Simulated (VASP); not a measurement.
These are PBE GGA, VASP's PBE PAW potentials (set 64) (plane waves; VASP 6.6.1) values and carry that method's errors.

The input files of a VASP run:

**INCAR**
```
ALGO  =  Fast
EDIFF  =  1E-6
ENCUT  =  400
GGA  =  PE
ISMEAR  =  0
ISPIN  =  2
ISYM  =  0
LASPH  =  T
LCHARG  =  F
LHYPERFINE  =  T
LMAXMIX  =  4
LORBIT  =  11
LREAL  =  Auto
LWAVE  =  F
MAGMOM  =  216*0.0046
NELECT  =  863.0
NELM  =  100
NELMIN  =  4
NUPDOWN  =  1
PREC  =  Normal
SIGMA  =  0.05
SYSTEM  =  Ge215Si
```

### KPOINTS
```
Automatic mesh
0
G
  1 1 1
```

**POSCAR**
```
Ge215Si
17.3510930
  1.0000000163   0.0000000000   0.0000000000
  0.0000000000   1.0000000163   0.0000000000
  0.0000000000   0.0000000000   1.0000000163
Ge Si
215 1
direct
  0.6666732815   0.0000013901   0.9999982588
  0.7499868148   0.0833494239   0.0833480741
  0.8333351734   0.1666616394   0.9999989355
  0.9166570324   0.2500021740   0.0833411014
  0.8333356254   0.0000020010   0.1666609139
  0.9166688419   0.0833294806   0.2499938044
  0.3333206991   0.0000516148   0.0000656749
  0.4166818013   0.0834651040   0.0834619876
  0.5000042644   0.1666343882   0.9999557137
  0.5833613916   0.2499130323   0.0832634944
  0.6666461419   0.3333176421   0.9999878400
  0.7499794833   0.4166208681   0.0833582435
  0.8333342469   0.5000243543   0.0000046497
  0.9166822564   0.5833406768   0.0833436690
  0.5000091148   0.9999831045   0.1666571638
  0.5833193553   0.0833308137   0.2499639107
  0.6666740463   0.1666479321   0.1666554237
  0.7500998801   0.2499037942   0.2499345174
  0.8333621855   0.3333204425   0.1666703075
  0.9166685365   0.4166617901   0.2500037844
  0.6666426638   0.0000069589   0.3333137647
  0.7499232345   0.0834139327   0.4166351828
  0.8333819095   0.1666402866   0.3333254796
  0.9166688821   0.2500078635   0.4166665834
  0.8332987906   0.0000263237   0.5000198686
  0.9166664830   0.0833287470   0.5833376470
  0.0000009462   0.0000015152   0.9999996385
  0.0833293733   0.0833281564   0.0833296089
  0.1666702505   0.1666680934   0.0000068773
  0.2500181114   0.2500009059   0.0833354005
  0.3333427978   0.3333487474   0.9999960687
  0.4166447470   0.4166756350   0.0833495467
  0.4999909195   0.4999773349   0.9999866721
  0.5833131040   0.5833650429   0.0832921513
  0.6666674558   0.6666745174   0.9999961135
  0.7500035079   0.7500068748   0.0833293547
  0.8333335671   0.8333333684   0.9999995747
  0.9166682592   0.9166684298   0.0833350070
  0.1666731379   0.0000147675   0.1666725425
  0.2500068964   0.0833481163   0.2500036813
  0.3333290729   0.1669946715   0.1669989434
  0.4164459140   0.2506106004   0.2506063806
  0.4999225238   0.3331034040   0.1665824799
  0.5831246443   0.4164293494   0.2501699434
  0.6665438769   0.5000396605   0.1667929434
  0.7500398408   0.5833727581   0.2500284801
  0.8333364692   0.6666754829   0.1666677691
  0.9166736570   0.7500000076   0.2499876615
  0.3333453474   0.0000127327   0.3333449348
  0.4166574867   0.0833828983   0.4166601421
  0.4999748690   0.1667121991   0.3332444908
  0.5829139064   0.2503271406   0.4166407414
  0.6668103210   0.3331531879   0.3333467217
  0.7499720090   0.4167013993   0.4167131504
  0.8333426620   0.4999812197   0.3333461967
  0.9166671784   0.5833288642   0.4166648324
  0.4999844908   0.0000063346   0.4999804947
  0.5833291906   0.0833152033   0.5833407846
  0.6664692221   0.1668588472   0.5000152890
  0.7499970443   0.2500293696   0.5833446465
  0.8333360004   0.3333471680   0.4999875720
  0.9166611628   0.4166640941   0.5833261411
  0.6666660459   0.0000054569   0.6666658318
  0.7500030598   0.0833274105   0.7500024185
  0.8333279438   0.1666695623   0.6666690002
  0.9166804906   0.2499978974   0.7499881320
  0.8333333209   0.0000011606   0.8333317419
  0.9166666795   0.0833331559   0.9166664755
  0.0000368118   0.3333156807   0.0000313293
  0.0834190003   0.4166994750   0.0834193982
  0.1666732053   0.5000119343   0.9999924029
  0.2499885478   0.5833591119   0.0833195078
  0.3333182924   0.6666648864   0.9999806511
  0.4166450319   0.7499086911   0.0834307346
  0.5000208889   0.8332921213   0.0000321170
  0.5833400813   0.9166741517   0.0833326406
  0.0000079311   0.1666677661   0.1666688482
  0.0833319431   0.2500028138   0.2500155719
  0.1668716931   0.3333159074   0.1668714719
  0.2503783520   0.4167312576   0.2504078523
  0.3333198216   0.5000636431   0.1667055644
  0.4168546319   0.5827302381   0.2505260700
  0.4999867124   0.6664234979   0.1669189956
  0.5833350605   0.7500057655   0.2500035864
  0.6666666311   0.8333260397   0.1666684115
  0.7499846915   0.9166890559   0.2499926403
  0.0000614470   0.0000476591   0.3333167605
  0.0834499039   0.0834550949   0.4166860055
  0.1669826310   0.1669763153   0.3333262485
  0.2505637098   0.2505744570   0.4165100355
  0.3348903126   0.3352488552   0.3349829217
  0.4985812960   0.4980626503   0.3346460858
  0.5827738708   0.5826555773   0.4164235386
  0.6663841360   0.6663847329   0.3333478721
  0.7498882748   0.7498979739   0.4166843974
  0.8332873458   0.8332966640   0.3333123146
  0.9166751439   0.9166710962   0.4166667203
  0.1666668149   0.9999913179   0.5000086189
  0.2499765235   0.0833369065   0.5833252639
  0.3332819524   0.1667164899   0.5000030855
  0.4167356782   0.2504150771   0.5828028027
  0.4982601608   0.3347708689   0.4981178917
  0.5826950217   0.4164500987   0.5826541887
  0.6665098594   0.4999807351   0.5000145770
  0.7499413496   0.5832996527   0.5833127882
  0.8333215913   0.6666384048   0.5000176538
  0.9166483967   0.7499892321   0.5833471347
  0.3333176402   0.0000059310   0.6666459889
  0.4166417246   0.0834345269   0.7499016577
  0.5000201071   0.1669125336   0.6664149903
  0.5833357076   0.2500250663   0.7499884738
  0.6663019899   0.3333551752   0.6662990898
  0.7498504376   0.4166735640   0.7498520664
  0.8333252185   0.5000125087   0.6666504203
  0.9166540608   0.5833424304   0.7499907022
  0.5000194748   0.0000352981   0.8332827935
  0.5833367797   0.0833249520   0.9166624348
  0.6666683053   0.1666697566   0.8333239730
  0.7499861081   0.2499991450   0.9166831541
  0.8332751241   0.3333187792   0.8332754920
  0.9166633951   0.4166715113   0.9166602313
  0.9999995552   0.6666716091   0.9999966697
  0.0833478168   0.7499970803   0.0833484996
  0.1666631363   0.8333323375   0.9999968852
  0.2499902692   0.9166452593   0.0833572535
  0.0000078374   0.5000126424   0.1666841014
  0.0833424914   0.5833585909   0.2500161422
  0.1666688103   0.6666782524   0.1666697541
  0.2500407390   0.7499050008   0.2500524616
  0.3333161409   0.8333032164   0.1667105384
  0.4166645493   0.9166685393   0.2500086937
  0.9999981740   0.3333502014   0.3333413428
  0.0833608655   0.4166812453   0.4166438935
  0.1667476156   0.5000823518   0.3333647752
  0.2506257034   0.5826538249   0.4169551344
  0.3333525123   0.6664339151   0.3334063993
  0.4166636156   0.7498992452   0.4166611492
  0.4999811064   0.8333136509   0.3333477727
  0.5833257874   0.9166644526   0.4166664952
  0.9999654564   0.1666417666   0.5000022924
  0.0832700302   0.2499294190   0.5833728429
  0.1666087970   0.3331597593   0.4999567583
  0.2502683885   0.4164873346   0.5830952558
  0.3348981914   0.4981106944   0.4986960307
  0.4165615023   0.5827696815   0.5828741677
  0.4999946608   0.6664624835   0.4999272160
  0.5833028435   0.7499165413   0.5832850718
  0.6666363938   0.8333156210   0.5000173154
  0.7499818033   0.9166497247   0.5833431554
  0.9999996660   0.0000012683   0.6666720888
  0.0833473393   0.0833491923   0.7499870911
  0.1666595882   0.1666497676   0.6666728611
  0.2499623783   0.2499125276   0.7500715936
  0.3333864318   0.3331521245   0.6667380396
  0.4167067583   0.4166849213   0.7499647062
  0.5000562098   0.4999582534   0.6665291933
  0.5833381580   0.5832961040   0.7499581652
  0.6666658527   0.6666703215   0.6666620882
  0.7499861461   0.7499969184   0.7499862478
  0.8333344126   0.8333344067   0.6666702661
  0.9166653401   0.9166680436   0.7499982856
  0.1666621159   0.0000016376   0.8333337360
  0.2499919479   0.0833286070   0.9166700916
  0.3333305089   0.1666397730   0.8333761824
  0.4166668193   0.2500096145   0.9166687887
  0.4999904665   0.3333462969   0.8333322379
  0.5833265163   0.4166631513   0.9166609845
  0.6666656317   0.5000096733   0.8333376925
  0.7499962570   0.5833427184   0.9166603545
  0.8333350189   0.6666707298   0.8333344877
  0.9166659291   0.7500044189   0.9166660562
  0.9999990919   0.8333326358   0.1666621523
  0.0833547583   0.9166476723   0.2499921091
  0.9999823467   0.6666646425   0.3333161336
  0.0834537005   0.7498868936   0.4166505440
  0.1667069989   0.8333095269   0.3333127157
  0.2500080872   0.9166662991   0.4166628864
  0.9999925518   0.4999780457   0.4999881650
  0.0833004519   0.5833666083   0.5833102108
  0.1669963249   0.6663461631   0.4999798833
  0.2499921838   0.7500095524   0.5833265275
  0.3333536710   0.8333135935   0.4999804282
  0.4166650378   0.9166669936   0.5833258878
  0.9999842230   0.3333176166   0.6666494539
  0.0833715774   0.4166224528   0.7499652539
  0.1668193858   0.5000299532   0.6665154543
  0.2500158050   0.5833619098   0.7500430364
  0.3333453071   0.6664480365   0.6664430840
  0.4166895968   0.7499161482   0.7499090859
  0.5000229104   0.8333068322   0.6666216405
  0.5833434710   0.9166447619   0.7499765402
  0.9999998963   0.1666618504   0.8333330420
  0.0833462103   0.2500025891   0.9166520040
  0.1666855003   0.3333177544   0.8333465709
  0.2500034073   0.4166610997   0.9166687498
  0.3333503663   0.4999788140   0.8333410520
  0.4166648170   0.5833307305   0.9166676358
  0.5000225744   0.6666332360   0.8333191636
  0.5833452253   0.7499872423   0.9166465109
  0.6666714957   0.8333340427   0.8333332425
  0.7499982271   0.9166683957   0.9166654824
  0.0000451254   0.8332842425   0.5000180103
  0.0833367550   0.9166780474   0.5833425133
  0.9999990635   0.6666740052   0.6666660385
  0.0833293316   0.7500070852   0.7500035429
  0.1666680464   0.8333275319   0.6666658371
  0.2499930465   0.9166871792   0.7499872608
  0.0000079320   0.5000250993   0.8333230423
  0.0833389285   0.5833413025   0.9166771997
  0.1666670944   0.6666758613   0.8333363540
  0.2499884832   0.7499997026   0.9166752233
  0.3333119359   0.8333074016   0.8332982522
  0.4166668637   0.9166808734   0.9166736265
  0.0000015160   0.8333331726   0.8333320509
  0.0833345784   0.9166689667   0.9166682524
  0.4167093504   0.4167079276   0.4166161032
```

POTCAR, in this order: Ge Si (PBE.64 set). Program: vasp_gam. Read from the step before: WAVECAR.

The resulting files:

OUTCAR:
```
 ion  position               nearest neighbor table
   1  0.667  0.000  1.000- 201 2.50  76 2.50 117 2.50   2 2.50
   2  0.750  0.083  0.083-  17 2.50   5 2.50   3 2.50   1 2.50
   3  0.833  0.167  1.000-  68 2.50 119 2.50   4 2.50   2 2.50
   4  0.917  0.250  0.083-  19 2.50  69 2.50   3 2.50  77 2.50
   5  0.833  0.000  0.167-  38 2.50   6 2.50  86 2.50   2 2.50
   6  0.917  0.083  0.250-  23 2.50   5 2.50  87 2.50  77 2.50
   7  0.333  0.000  0.000- 163 2.50 125 2.50 213 2.51   8 2.51
   8  0.417  0.083  0.083-   9 2.50  15 2.50   7 2.51  41 2.51
   9  0.500  0.167  1.000- 117 2.50  10 2.50   8 2.50 165 2.50
  10  0.583  0.250  0.083-   9 2.50  43 2.50  11 2.50  17 2.50
  11  0.667  0.333  1.000- 119 2.50  10 2.50 167 2.50  12 2.50
  12  0.750  0.417  0.083-  19 2.50  11 2.50  13 2.51  45 2.51
  13  0.833  0.500  0.000- 169 2.50  14 2.50 121 2.50  12 2.51
  14  0.917  0.583  0.083- 126 2.50 122 2.50  13 2.50  47 2.50
  15  0.500  1.000  0.167-  76 2.50  16 2.50   8 2.50 131 2.50
  16  0.583  0.083  0.250-  15 2.50  17 2.50  21 2.50  51 2.50
  17  0.667  0.167  0.167-   2 2.50  18 2.50  10 2.50  16 2.50
  18  0.750  0.250  0.250-  23 2.50  19 2.50  53 2.50  17 2.50
  19  0.833  0.333  0.167-   4 2.50  18 2.50  20 2.50  12 2.50
  20  0.917  0.417  0.250- 132 2.50  19 2.50  55 2.50 126 2.50
  21  0.667  0.000  0.333-  86 2.50  16 2.50  22 2.50 139 2.50
  22  0.750  0.083  0.417-  23 2.50  21 2.50  25 2.51  59 2.51
  23  0.833  0.167  0.333-   6 2.50  18 2.50  22 2.50  24 2.50
  24  0.917  0.250  0.417-  61 2.50  23 2.50 132 2.50 140 2.50
  25  0.833  0.000  0.500-  26 2.50 149 2.50  97 2.51  22 2.51
  26  0.917  0.083  0.583- 140 2.50  25 2.50 150 2.50  65 2.50
  27  0.000  0.000  1.000-  28 2.50 215 2.50  68 2.50  38 2.50
  28  0.083  0.083  0.083-  27 2.50  39 2.50  77 2.50  29 2.50
  29  0.167  0.167  0.000- 163 2.50  28 2.50  30 2.50 193 2.50
  30  0.250  0.250  0.083-  41 2.50  79 2.50  29 2.50  31 2.50
  31  0.333  0.333  1.000- 195 2.50  32 2.50 165 2.50  30 2.50
  32  0.417  0.417  0.083-  31 2.50  33 2.50  81 2.51  43 2.51
  33  0.500  0.500  1.000- 167 2.50 197 2.50  32 2.50  34 2.50
  34  0.583  0.583  0.083-  35 2.50  83 2.50  33 2.50  45 2.50
  35  0.667  0.667  1.000-  34 2.50 199 2.50 169 2.50  36 2.50
  36  0.750  0.750  0.083-  37 2.50  85 2.50  35 2.50  47 2.50
  37  0.833  0.833  1.000-  36 2.50 171 2.50 201 2.50  38 2.50
  38  0.917  0.917  0.083-   5 2.50 172 2.50  27 2.50  37 2.50
  39  0.167  0.000  0.167-  40 2.50  28 2.50 125 2.50 173 2.50
...
```

File OSZICAR:
```
       N       E                     dE             d eps       ncg     rms          rms(c)
DAV:   1    -0.969560348189E+03   -0.96956E+03   -0.13372E-04  2616   0.237E-02    0.114E-02
RMM:   2    -0.969560307659E+03    0.40531E-04   -0.10678E-04  2262   0.546E-03    0.269E-03
RMM:   3    -0.969560309773E+03   -0.21147E-05   -0.31056E-05  2339   0.275E-03    0.270E-03
RMM:   4    -0.969560309475E+03    0.29851E-06   -0.13789E-06  1703   0.990E-04
   1 F= -.96956031E+03 E0= -.96952174E+03  d E =-.771303E-01  mag=     1.0000
```

File OUTCAR:
```
------------------------ aborting loop because EDIFF is reached ----------------------------------------
  FORCE on cell =-STRESS in cart. coord.  units (eV):
  Direction    XX          YY          ZZ          XY          YZ          ZX
  --------------------------------------------------------------------------------------
  Total       -3.3297130     -3.3112914     -3.3315947     -0.0102303      0.0160696     -0.0357009
  in kB       -1.0212612     -1.0156111     -1.0218384     -0.0031377      0.0049287     -0.0109499
  external PRESSURE =      -1.0195702 kB  Pullay stress =       0.0000000 kB
  volume of cell :     5223.73
      direct lattice vectors                 reciprocal lattice vectors
    17.351093282  0.000000000  0.000000000     0.057633256  0.000000000  0.000000000
     0.000000000 17.351093282  0.000000000     0.000000000  0.057633256  0.000000000
     0.000000000  0.000000000 17.351093282     0.000000000  0.000000000  0.057633256
 POSITION                                       TOTAL-FORCE (eV/Angst)
 -----------------------------------------------------------------------------------
     11.56751      0.00002     17.35106         0.000541     -0.000555     -0.000188
     13.01309      1.44620      1.44618         0.001294     -0.001749     -0.001696
     14.45928      2.89176     17.35107        -0.000139      0.000242      0.000233
     15.90500      4.33781      1.44606         0.001855     -0.000775     -0.001408
     14.45928      0.00003      2.89175        -0.000064     -0.000674     -0.000332
     15.90521      1.44586      4.33767         0.001849     -0.001518      0.000308
      5.78348      0.00090      0.00114         0.000164      0.001016      0.003640
      7.22988      1.44821      1.44816        -0.005862      0.007059      0.007493
      8.67562      2.89129     17.35032         0.000073      0.001465      0.002681
     10.12196      4.33626      1.44471        -0.004799      0.002338      0.003564
     11.56704      5.78343     17.35088         0.001390      0.001358      0.001192
     13.01296      7.22883      1.44636        -0.010107      0.006258      0.008907
     14.45926      8.67597      0.00008        -0.004782     -0.001358      0.004764
     15.90544     10.12160      1.44610         0.000617     -0.000495      0.000151
      8.67570     17.35080      2.89168        -0.001021      0.001535      0.001053
     10.12123      1.44588      4.33715        -0.001689      0.001707      0.002010
     11.56752      2.89152      2.89165        -0.000069     -0.001546     -0.000947
     13.01505      4.33610      4.33664        -0.005584      0.004948      0.006838
     14.45975      5.78347      2.89191        -0.001256      0.000715     -0.001340
     15.90520      7.22954      4.33784         0.000452      0.001112      0.000384
     11.56698      0.00012      5.78336        -0.000271      0.000595      0.001124
     13.01199      1.44732      7.22908        -0.006125      0.004733      0.003585
     14.46009      2.89139      5.78356        -0.001947      0.000796     -0.000079
     15.90521      4.33791      7.22962         0.000051      0.000763      0.000036
     14.45865      0.00046      8.67589        -0.004101      0.001268     -0.001132
     15.90517      1.44584     10.12155        -0.001218     -0.000152     -0.000246
      0.00002      0.00003     17.35109         0.000162     -0.000255      0.000301
      1.44586      1.44583      1.44586        -0.000328      0.000193     -0.000404
      2.89191      2.89187      0.00012         0.000335      0.000551      0.002225
      4.33809      4.33779      1.44596        -0.000902      0.002278      0.002316
      5.78386      5.78397     17.35103        -0.000422     -0.000503      0.001583
      7.22924      7.22978      1.44621         0.002014     -0.001370      0.003746
      8.67539      8.67515     17.35086        -0.000893      0.001201      0.002898
     10.12112     10.12202      1.44521         0.000364     -0.005936      0.007946
     11.56741     11.56753     17.35103         0.000318     -0.000260      0.001679
     13.01338     13.01344      1.44586         0.000677      0.000562     -0.000591
     14.45925     14.45925     17.35109        -0.000209      0.000223      0.000270
     15.90520     15.90520      1.44595        -0.000307     -0.000056     -0.000397
      2.89196      0.00026      2.89195         0.000132      0.000732      0.000200
      4.33789      1.44618      4.33784         0.000713      0.001752      0.001176
      5.78362      2.89754      2.89761        -0.000236      0.006324      0.006612
      7.22579      4.34837      4.34829         0.011773     -0.001208     -0.000841
      8.67420      5.77971      2.89039         0.004364      0.007913      0.007005
     10.11785      7.22550      4.34072        -0.006863     -0.002397      0.008857
     11.56526      8.67623      2.89404        -0.005055     -0.003321      0.004934
     13.01401     10.12216      4.33827        -0.007830     -0.007271     -0.001916
     14.45930     11.56755      2.89187        -0.001605     -0.000532     -0.000909
     15.90529     13.01332      4.33756        -0.000005      0.001279      0.001960
      5.78391      0.00022      5.78390        -0.000180      0.000380     -0.000074
      7.22946      1.44678      7.22951         0.001346      0.001188      0.000614
      8.67511      2.89264      5.78216        -0.001777      0.001555      0.002050
     10.11419      4.34345      7.22917        -0.001397      0.006565     -0.005344
     11.56989      5.78057      5.78393        -0.012063      0.009456     -0.006171
     13.01283      7.23022      7.23043        -0.002029     -0.003728     -0.004261
     14.45941      8.67522      5.78392        -0.002698      0.000570      0.000689
     15.90518     10.12139      7.22959        -0.000355     -0.000610      0.000617
      8.67528      0.00011      8.67521        -0.000529      0.001006      0.000003
     10.12140      1.44561     10.12160        -0.000319      0.003817     -0.003239
     11.56397      2.89518      8.67581        -0.012920      0.012768      0.003275
     13.01327      4.33828     10.12167        -0.003131     -0.002336     -0.004099
     14.45929      5.78394      8.67533        -0.001863     -0.000166      0.000529
     15.90507      7.22958     10.12135        -0.000200      0.000678      0.000334
     11.56738      0.00009     11.56738        -0.000194      0.000584     -0.000103
     13.01337      1.44582     13.01336         0.000655      0.000222      0.000756
     14.45915      2.89190     11.56744        -0.002560      0.000739     -0.001085
     15.90541      4.33774     13.01311        -0.001521      0.000274      0.001694
     14.45924      0.00002     14.45922        -0.000242     -0.000306     -0.000158
     15.90517      1.44592     15.90517        -0.000021      0.000138     -0.000118
      0.00064      5.78339      0.00054         0.002482      0.001395      0.002442
      1.44741      7.23019      1.44742         0.005105     -0.004515      0.004962
      2.89196      8.67575     17.35096         0.001252     -0.000250      0.001166
      4.33757     10.12192      1.44568         0.001955     -0.001765      0.002531
      5.78344     11.56736     17.35076         0.001186     -0.000043      0.002836
      7.22925     13.01174      1.44761         0.002260     -0.006455      0.005591
      8.67591     14.45853      0.00056        -0.001306     -0.003299      0.002516
     10.12159     15.90530      1.44591        -0.000521     -0.000627     -0.000501
      0.00014      2.89187      2.89189         0.002111      0.000431      0.000431
      1.44590      4.33782      4.33804         0.002591      0.001781     -0.000625
      2.89541      5.78340      2.89540         0.014605      0.000631      0.014946
      4.34434      7.23074      4.34485         0.004073     -0.000714      0.001069
      5.78346      8.67665      2.89252         0.002397     -0.001535      0.000808
      7.23288     10.11101      4.34690        -0.009032      0.003302     -0.002265
      8.67532     11.56318      2.89623         0.002642     -0.015250      0.014170
     10.12150     13.01342      4.33784        -0.002057     -0.005008      0.001146
     11.56739     14.45912      2.89188        -0.000485     -0.001105      0.000260
     13.01305     15.90556      4.33765         0.000676     -0.000629      0.000730
      0.00107      0.00083      5.78341         0.003245      0.000770      0.000600
      1.44795      1.44804      7.22996         0.008359      0.007314     -0.006337
      2.89733      2.89722      5.78357         0.007781      0.008151      0.000620
      4.34755      4.34774      7.22690        -0.000186     -0.001919      0.009894
      5.81071      5.81693      5.81232        -0.000411     -0.010758     -0.006871
      8.65093      8.64193      5.80648        -0.005748     -0.001571      0.013516
     10.11176     10.10971      7.22540         0.000803      0.003968      0.009996
     11.56249     11.56250      5.78395        -0.012257     -0.012033      0.000171
     13.01138     13.01155      7.22993        -0.005731     -0.007233     -0.003081
     14.45845     14.45861      5.78333        -0.002774     -0.002615      0.001497
...
```
(Selected blocks of OUTCAR.)

The cell is charged, with a uniform compensating background.  The supercell is sampled at Γ alone, which is coarse: total energies, pressure and levels can be off, energies of defects by several tenths of an eV.

The cell is a supercell with a defect, built from Ge (diamond): Si_Ge, charge +1.  Si has as many valence electrons as Ge, and the missing electron is taken from the host's spread-out band states, not from a bound level of the defect.  PBE wrongly closes the gap of Ge, so levels at the band edge are partly filled here, and the moment of 1 μB is set by NUPDOWN, not found by the run.
